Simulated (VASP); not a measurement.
A cell of Pt3Ti (L1_2) near equilibrium:

```
Pt3Ti
1.0
    3.94530     0.00000     0.00000
    0.00000     3.94530     0.00000
    0.00000     0.00000     3.94530
Ti Pt
1 3
Cartesian
  0.00000   0.00000   0.00000
  0.00000   1.97265   1.97265
  1.97265   0.00000   1.97265
  1.97265   1.97265   0.00000
```

Calculation: PBE GGA, VASP's PBE PAW potentials (set 64) (plane waves; VASP).

```
run               ΔE (meV/atom)   σxx   σyy   σzz  largest shear component, with its sign (GPa)  largest force (eV/Å)
----------------  -------------  ----  ----  ----  --------------------------------------------  --------------------
as it is                    0.0  0.21  0.21  0.21                                          0.00                 0.000
after one change            4.8  0.73  0.56  0.56                                          0.00                 0.384
```
Stress is in GPa, positive when the cell is compressed.

Task: Name the change that produced these shifts.
A) atom 1 (Ti) moved by -0.100 Å along x
B) biaxial strain of -2.0 % in the xy plane
C) isotropic strain of -4.0 %
D) biaxial strain of -1.5 % in the yz plane

Result: A, atom 1 (Ti) moved by -0.100 Å along x

The compound is Pt3Ti in the L1_2 structure.
